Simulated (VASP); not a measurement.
Consider the following.

```yaml
crystal:
  lattice:
    - [0.00000, 2.20055, 2.20055]
    - [2.20055, 0.00000, 2.20055]
    - [2.20055, 2.20055, 0.00000]
  atoms:
    - { symbol: Al, position: [0.00000, 0.00000, 0.00000] }
    - { symbol: N, position: [0.25000, 0.25000, 0.25000] }
```

The numbers are results of PBE GGA, VASP's PBE PAW potentials (set 64) (plane waves; VASP 6.6.1), not measurements. Run with 600 eV cut-off, 10×10×10 Γ-centred mesh, Gaussian smearing of 0.050 eV, potentials Al N.

Each row applies one change to this cell, which was relaxed at other settings and keeps the small stress of the first row; at a fixed cut-off the stress holds a Pulay part, so it need not integrate to ΔE exactly. Stress is in GPa, positive when the cell is compressed; gaps are those on the k-mesh, and 0.00 means metallic.

```csv
change,ΔE (meV/atom),σxx,σyy,σzz,"largest shear component, with its sign (GPa)",gap (eV)
none,0.0,-0.12,-0.12,-0.12,0.00,3.31
shear strain γ_yz = -4.0 %,11.5,0.12,0.35,0.35,8.63,3.17
uniaxial strain of -2.0 % along y,3.9,3.10,5.58,3.10,0.00,3.20
uniaxial strain of +1.0 % along z,0.9,-1.56,-1.56,-2.94,0.00,3.27
isotropic strain of +3.0 %,47.4,-14.53,-14.53,-14.53,0.00,3.25
isotropic strain of +0.5 %,1.3,-2.94,-2.94,-2.94,0.00,3.30
biaxial strain of -1.5 % in the xz plane,6.8,6.78,4.71,6.78,0.00,3.28
```

Failed runs are left out, and for metals the shear rows, which the mesh's noise covers. In the shear row the atoms keep their fractional coordinates; letting them relax would lower its energy and shear stress. In the other rows symmetry holds them in place.

The compound is AlN in the zinc blende structure, a metastable form; wurtzite is the usual one.
